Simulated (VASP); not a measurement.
# A VASP study of PbO (Litharge) (LDA): structure first, properties next, part 2 of 5

Aim: relax PbO (Litharge), then compute properties on the relaxed cell. The start is a cell from a database of measured crystal structures.

VASP 6.6.1, plane waves and PAW; the level of theory is named at each step.

So far, gap on the k-mesh (eV): step 3 (full relaxation (LDA)) 1.51. The relaxed cell has a = 3.946, c = 4.875 Å (conventional setting).

## Step 4: Second relaxation

Level of this step: LDA; plane waves and PAW (Pb_d, O) (VASP).

The basis stayed that of the start cell while the cell moved. A rerun from the cell reached resets it; the error of the finite cutoff stays.

Input file INCAR:

```
SYSTEM = PbO
PREC = Accurate
ENCUT = 520
EDIFF = 1E-06
NELM = 100
ISMEAR = 0
SIGMA = 0.05
LREAL = .FALSE.
ALGO = Normal
GGA = CA
NBANDS = 26
LORBIT = 11
LWAVE = .FALSE.
LCHARG = .FALSE.
KPAR = 4
IBRION = 2
NSW = 60
ISIF = 3
EDIFFG = -0.01
```

Input file POSCAR:

```
PbO
1.0
    3.9456408187      0.0000000000      0.0000000000
    0.0000000000      3.9456408187      0.0000000000
    0.0000000000      0.0000000000      4.8752987077
Pb O
2 2
Direct
    0.0000000000      0.5000000000      0.7576183927
    0.5000000000      0.0000000000      0.2423816073
    0.5000000000      0.5000000000      0.0000000000
    0.0000000000      0.0000000000      0.0000000000
```

Input file KPOINTS:

```
Automatic mesh
0
Gamma
5 5 4
0 0 0
```

PAW data sets: Pb_d and O (LDA family, release 64).

On the command line:

```
> mpirun -np 4 vasp_std
```

The program printed:

```text
[... set-up lines as in an earlier step ...]
 entering main loop
       N       E                     dE             d eps       ncg     rms          rms(c)
DAV:   1     0.454835413816E+03    0.45484E+03   -0.20034E+04   936   0.187E+03
DAV:   2     0.292054363171E+02   -0.42563E+03   -0.41413E+03   978   0.468E+02
DAV:   3    -0.265296154849E+02   -0.55735E+02   -0.54982E+02  1214   0.188E+02
DAV:   4    -0.286800825759E+02   -0.21505E+01   -0.21402E+01  1108   0.389E+01
DAV:   5    -0.287433278137E+02   -0.63245E-01   -0.63192E-01  1152   0.704E+00    0.119E+01
DAV:   6    -0.246654986163E+02    0.40778E+01   -0.24930E+01  1422   0.426E+01    0.520E+00
DAV:   7    -0.244666092233E+02    0.19889E+00   -0.28134E+00  1202   0.126E+01    0.240E+00
DAV:   8    -0.244206926561E+02    0.45917E-01   -0.62647E-01  1052   0.532E+00    0.943E-01
DAV:   9    -0.244022241970E+02    0.18468E-01   -0.84369E-02  1452   0.256E+00    0.226E-01
DAV:  10    -0.244032227207E+02   -0.99852E-03   -0.12836E-02  1150   0.778E-01    0.846E-02
DAV:  11    -0.244029956106E+02    0.22711E-03   -0.21317E-03  1606   0.395E-01    0.632E-02
DAV:  12    -0.244029547562E+02    0.40854E-04   -0.19987E-04  1388   0.139E-01    0.390E-02
DAV:  13    -0.244029378108E+02    0.16945E-04   -0.83060E-05  1452   0.720E-02    0.680E-03
DAV:  14    -0.244029379300E+02   -0.11918E-06   -0.32134E-06   942   0.232E-02
   1 F= -.24402938E+02 E0= -.24402938E+02  d E =-.244029E+02
 curvature:   0.00 expect dE= 0.000E+00 dE for cont linesearch  0.000E+00
 trial: gam= 0.00000 g(F)=  0.209E-05 g(S)=  0.431E-05 ort = 0.000E+00 (trialstep = 0.100E+01)
 search vector abs. value=  0.639E-05
 reached required accuracy - stopping structural energy minimisation
```

Wall time 14 s (4 MPI ranks of Intel Xeon Platinum 8488C (Sapphire Rapids), shared host); peak memory 0.67 GiB.

From OUTCAR (step 4):

```text
  LATTYP: Found a simple tetragonal cell.
 ALAT       =     3.9456408187
 C/A-ratio  =     1.2356164516

 Found     18 irreducible k-points:

   dimension x,y,z NGX =    30 NGY =   30 NGZ =   36
   dimension x,y,z NGXF=    60 NGYF=   60 NGZF=   72

   ENCUT  =  520.0 eV  38.22 Ry    6.18 a.u.   7.34  7.34  9.06*2*pi/ulx,y,z

   NELECT =      40.0000    total number of electrons

 E-fermi :   5.6098

 k-point     1 :       0.0000    0.0000    0.0000
  band No.  band energies     occupation
    ...
     16       0.8129      2.00000
     17       3.5117      2.00000
     18       3.5436      2.00000
     19       3.5436      2.00000
     20       5.3154      2.00000
     21       7.8245      0.00000
     22      10.8732      0.00000
     23      10.8732      0.00000
     24      10.9610      0.00000
     25      12.0333      0.00000
    ...

 k-point     2 :       0.2000    0.0000    0.0000
  band No.  band energies     occupation
    ...
     16       1.0632      2.00000
     17       2.8250      2.00000
     18       3.2680      2.00000
     19       3.3816      2.00000
     20       5.2681      2.00000
     21       8.7315      0.00000
     22       9.1147      0.00000
     23      11.0887      0.00000
     24      11.1141      0.00000
     25      11.6287      0.00000
    ...

  Total        0.0060243      0.0060243     -0.0168686      0.0000000      0.0000000      0.0000000
  in kB        0.1271684      0.1271684     -0.3560847      0.0000000      0.0000000      0.0000000
  external PRESSURE =      -0.0339160 kB  Pullay stress =       0.0000000 kB

  energy-cutoff  :      520.00
  volume of cell :       75.90
      direct lattice vectors                 reciprocal lattice vectors
     3.945640819  0.000000000  0.000000000     0.253444256  0.000000000  0.000000000
     0.000000000  3.945640819  0.000000000     0.000000000  0.253444256  0.000000000
     0.000000000  0.000000000  4.875298708     0.000000000  0.000000000  0.205115637

 POSITION                                       TOTAL-FORCE (eV/Angst)
 -----------------------------------------------------------------------------------
      0.00000      1.97282      3.69362        -0.000000     -0.000000      0.004649
      1.97282      0.00000      1.18168         0.000000     -0.000000     -0.004649
      1.97282      1.97282      0.00000         0.000000     -0.000000      0.000000
      0.00000      0.00000      0.00000         0.000000      0.000000      0.000000
 -----------------------------------------------------------------------------------
    total drift:                                0.000000      0.000000      0.000000

  FREE ENERGIE OF THE ION-ELECTRON SYSTEM (eV)
  ---------------------------------------------------
  free  energy   TOTEN  =       -24.4029379300 eV

  energy  without entropy=      -24.4029379300  energy(sigma->0) =      -24.40293793

 total charge
# of ion       s       p       d       tot
------------------------------------------
    1        1.370   0.655   9.882  11.907
    2        1.370   0.655   9.882  11.907
    3        1.568   3.383   0.000   4.952
    4        1.568   3.383   0.000   4.952
--------------------------------------------------
tot          5.876   8.077  19.764  33.717

[... 5 parts as in an earlier step ...]

[... 6 further parts left out ...]
```

Little changed from the start: no atom moved by 0.005 Å and no cell edge by 0.1 %.

This step gave:

```yaml
free_energy_toten: -24.40 eV
fermi_energy: 5.610 eV
pressure: -0.003392 GPa
scf_cycles_over_all_ionic_steps: 14
least_direct_gap_on_the_k_mesh: 2.350 eV
```

It ends with a largest force of 0.005 eV/Å and a pressure of 0.00 GPa. The volume moved by under 0.01 %: the run met its threshold at the first step.

## Step 5: Density, ELF and potential (LDA)

The relaxed cell gets a fresh self-consistent run, on a basis set for its own volume, to fix the density and to check the remaining stress.

INCAR: that of step 4 with these lines changed.

```diff
@@ -13,7 +13,5 @@
 LWAVE = .FALSE.
-LCHARG = .FALSE.
-KPAR = 4
-IBRION = 2
-NSW = 60
-ISIF = 3
-EDIFFG = -0.01
+LCHARG = .TRUE.
+ISIF = 2
+LELF = .TRUE.
+LVHAR = .TRUE.
```

POSCAR is that of step 4.

KPOINTS is that of step 4.

On the command line:

```
> mpirun -np 4 vasp_std
```

The program printed:

```text
[banner, memory and clock lines left out]
running    4 mpi-ranks, on    1 nodes
 distrk:  each k-point on    4 cores,    1 groups
 distr:  one band on    1 cores,    4 groups

 POSCAR found type information on POSCAR PbO
 POSCAR found :  2 types and       4 ions
 LDA part: xc-table for (Slater(with rela. corr.)+CA(PZ))
 , standard interpolation
|                                                                             |
|           W    W    AA    RRRRR   N    N  II  N    N   GGGG   !!!           |
|           W    W   A  A   R    R  NN   N  II  NN   N  G    G  !!!           |
|           W    W  A    A  R    R  N N  N  II  N N  N  G       !!!           |
|           W WW W  AAAAAA  RRRRR   N  N N  II  N  N N  G  GGG   !            |
|           WW  WW  A    A  R   R   N   NN  II  N   NN  G    G                |
|           W    W  A    A  R    R  N    N  II  N    N   GGGG   !!!           |
|                                                                             |
|     The number of bands has been changed from the values supplied in        |
|     The orbitals not found in the WAVECAR file will be initialized with     |
|     random numbers, which is usually adequate. For correlated               |
|     calculations, however, you should redo the groundstate calculation.     |
|     I found NBANDS = 26. Now, NBANDS = 28.                                  |
|                                                                             |

 POSCAR, INCAR and KPOINTS ok, starting setup
 FFT: planning ... GRIDC
 FFT: planning ... GRID_SOFT
 FFT: planning ... GRID
 WAVECAR not read
 entering main loop
       N       E                     dE             d eps       ncg     rms          rms(c)
DAV:   1     0.460493542059E+03    0.46049E+03   -0.19775E+04  1008   0.172E+03
DAV:   2     0.311731459268E+02   -0.42932E+03   -0.41166E+03  1028   0.451E+02
DAV:   3    -0.260940055015E+02   -0.57267E+02   -0.56047E+02  1276   0.182E+02
DAV:   4    -0.286597938269E+02   -0.25658E+01   -0.25516E+01  1156   0.397E+01
DAV:   5    -0.287419287811E+02   -0.82135E-01   -0.82127E-01  1144   0.776E+00    0.118E+01
DAV:   6    -0.246658934969E+02    0.40760E+01   -0.22636E+01  1488   0.395E+01    0.520E+00
DAV:   7    -0.244686546259E+02    0.19724E+00   -0.27171E+00  1276   0.118E+01    0.237E+00
DAV:   8    -0.244152340827E+02    0.53421E-01   -0.53725E-01  1112   0.464E+00    0.806E-01
DAV:   9    -0.244024678143E+02    0.12766E-01   -0.57464E-02  1588   0.199E+00    0.222E-01
DAV:  10    -0.244032168239E+02   -0.74901E-03   -0.10648E-02  1204   0.720E-01    0.843E-02
DAV:  11    -0.244029749566E+02    0.24187E-03   -0.17105E-03  1692   0.349E-01    0.531E-02
DAV:  12    -0.244029469298E+02    0.28027E-04   -0.17442E-04  1500   0.119E-01    0.291E-02
DAV:  13    -0.244029375511E+02    0.93787E-05   -0.52370E-05  1272   0.492E-02    0.352E-03
DAV:  14    -0.244029375606E+02   -0.95606E-08   -0.15874E-06   776   0.172E-02
   1 F= -.24402938E+02 E0= -.24402938E+02  d E =-.829634E-12
```

Run time: 12 s. Hardware: 4 MPI ranks; peak memory 0.52 GiB; 47 s of CPU time.

Parts of OUTCAR (step 5):

```text
 Found     18 irreducible k-points:

   k-points           NKPTS =     18   k-points in BZ     NKDIM =     18   number of bands    NBANDS=     28

   NELECT =      40.0000    total number of electrons

 E-fermi :   5.5367

 k-point     1 :       0.0000    0.0000    0.0000
  band No.  band energies     occupation
    ...
     16       0.8126      2.00000
     17       3.5113      2.00000
     18       3.5431      2.00000
     19       3.5431      2.00000
     20       5.3151      2.00000
     21       7.8245      0.00000
     22      10.8730      0.00000
     23      10.8730      0.00000
     24      10.9611      0.00000
     25      12.0334      0.00000
    ...

 k-point     2 :       0.2000    0.0000    0.0000
  band No.  band energies     occupation
    ...
     16       1.0629      2.00000
     17       2.8246      2.00000
     18       3.2676      2.00000
     19       3.3812      2.00000
     20       5.2678      2.00000
     21       8.7314      0.00000
     22       9.1146      0.00000
     23      11.0886      0.00000
     24      11.1141      0.00000
     25      11.6287      0.00000
    ...

  Total        0.0092460      0.0092460     -0.0127464      0.0000000     -0.0000000      0.0000000
  in kB        0.1951758      0.1951758     -0.2690676      0.0000000     -0.0000000      0.0000000
  external PRESSURE =       0.0404280 kB  Pullay stress =       0.0000000 kB

 POSITION                                       TOTAL-FORCE (eV/Angst)
 -----------------------------------------------------------------------------------
      0.00000      1.97282      3.69362         0.000000      0.000000      0.004574
      1.97282      0.00000      1.18168        -0.000000      0.000000     -0.004574
      1.97282      1.97282      0.00000         0.000000      0.000000      0.000000
      0.00000      0.00000      0.00000         0.000000     -0.000000      0.000000
 -----------------------------------------------------------------------------------
    total drift:                                0.000000      0.000000      0.000000

  FREE ENERGIE OF THE ION-ELECTRON SYSTEM (eV)
  ---------------------------------------------------
  free  energy   TOTEN  =       -24.4029375606 eV

  energy  without entropy=      -24.4029375606  energy(sigma->0) =      -24.40293756

 total charge
# of ion       s       p       d       tot
------------------------------------------
    1        1.370   0.655   9.882  11.907
    2        1.370   0.655   9.882  11.907
    3        1.568   3.384   0.000   4.952
    4        1.568   3.384   0.000   4.952
--------------------------------------------------
tot          5.876   8.077  19.764  33.717

[... 8 parts as in an earlier step ...]

[... 5 further parts left out ...]
```

Numbers from this step:

- SCF cycles: 14
- bands: 28
- Fermi energy: 5.537 eV
- pressure: 0.004043 GPa

Valence electrons inside each PAW sphere by angular momentum. Sphere charges, by row:

```tsv
atom	s (e)	p (e)	d (e)	tot (e)
Pb1	1.37	0.655	9.882	11.91
Pb2	1.37	0.655	9.882	11.91
O3	1.568	3.384	0	4.952
O4	1.568	3.384	0	4.952
```

Electrostatic potential energy in the ac plane at fractional y = 0.000, with atoms of Pb and O within 0.2 Å of it. With pseudopotentials it is smooth inside the atoms' cores, unlike the true potential.

Ten even steps from '_' (-83 eV) to '@' (4 eV), each cell a mean:
```
--==%%@@@@@@@@@@@@@@@@@@##--
**##@@@@@@@@@@@@@@@@@@@@@@##
@@@@@@@@@@@@@@@@@@@@@@@@@@@@
@@@@@@@@@@@@@@@@@@@@@@@@@@@@
@@@@@@@@@@@@@@@@@@@@@@@@@@@@
@@@@@@@@@@@@@@@@@@@@@@@@@@@@
@@@@@@@@@@@@@@@@@@@@@@@@@@@@
@@@@@@@@@@@@@@@@@@@@@@@@@@@@
@@@@@@@@@@@@%%%%@@@@@@@@@@@@
@@@@@@@@%%##**++**%%@@@@@@@@
@@@@@@@@##==::..::++%%@@@@@@
@@@@@@%%++..______--**@@@@@@
@@@@@@%%==..______::++%%@@@@
@@@@@@%%++..______::**@@@@@@
##%%@@@@##--....::==##@@@@%%
--++%%@@%%##++++**##@@@@##==
----##@@@@@@%%%%%%@@@@@@**--
```
Columns run along a (3.9 Å; values clipped at the 3rd and 97th percentile), rows up along c (4.9 Å). Atoms in or near the plane, at fractional coordinates: Pb at (0.50, 0.24), O at (0.00, 0.00).

Valence density in the ac plane at fractional y = 0.000, with atoms of Pb and O within 0.2 Å of it. It is the smooth field of the valence electrons, not physical close to the nuclei.

Ten even steps from '0' (0.0 e/Å³) to '9' (7.9 e/Å³), each cell a mean:
```
75100000000026
32000000000012
00000000000000
00000000000000
00000000000000
00000000000000
00000000000000
00000000000000
00000000000000
00000011100000
00000234310000
00001467631000
00002589741000
00001478631000
21001244310011
64100011100025
96200000000137
```
Columns run along a (3.9 Å), rows up along c (4.9 Å). Atoms in or near the plane, at fractional coordinates: Pb at (0.50, 0.24), O at (0.00, 0.00).

ELF in the ac plane at fractional y = 0.000, with atoms of Pb and O within 0.2 Å of it. It is the smooth field of the valence electrons, not physical close to the nuclei.

Ten even steps from '_' (0.01) to '@' (0.81), each cell a mean:
```
##@@@@##--..........==%%@@%%
@@@@@@**::________..--##@@@@
%%%%**--..__________..==##%%
====::..______________..--==
....______________________..
____________......__________
________..--==++==::..______
______::==********++--..____
____..==************++--..__
____--++**************==::__
____--++****==--==****==::__
....::++**--..::::==**==....
--::::==++::..++..--++--::::
##**----==::......--==::==**
@@@@**--====::::--==----%%@@
%%@@@@++::========--::**@@@@
++%%@@##::::----::::--%%@@##
```
Columns run along a (3.9 Å), rows up along c (4.9 Å). Atoms in or near the plane, at fractional coordinates: Pb at (0.50, 0.24), O at (0.00, 0.00).

In this run the pressure is 0.00 GPa, small enough to go on.

(Part 2 of 5 ends here.)

[Lines on the potential files, build, host, timing and source positions are cut from VASP's logs without a mark.]

[Logs are printed without paths, hosts, clocks, repeated set-up lines and the standing remarks that a program may print on its own settings, such as how far it seeks lower states.]

[Hosts, paths, dates, database ids (printed as entryN), source tags and the programs' standing remarks are cut or masked in the printed files.]

[A measured line is paired with the nearest computed mode of its activity, which favours agreement.]

[In band tables of VASP the shares of atoms and orbitals are scaled to a sum of 1 inside the atoms' spheres.]
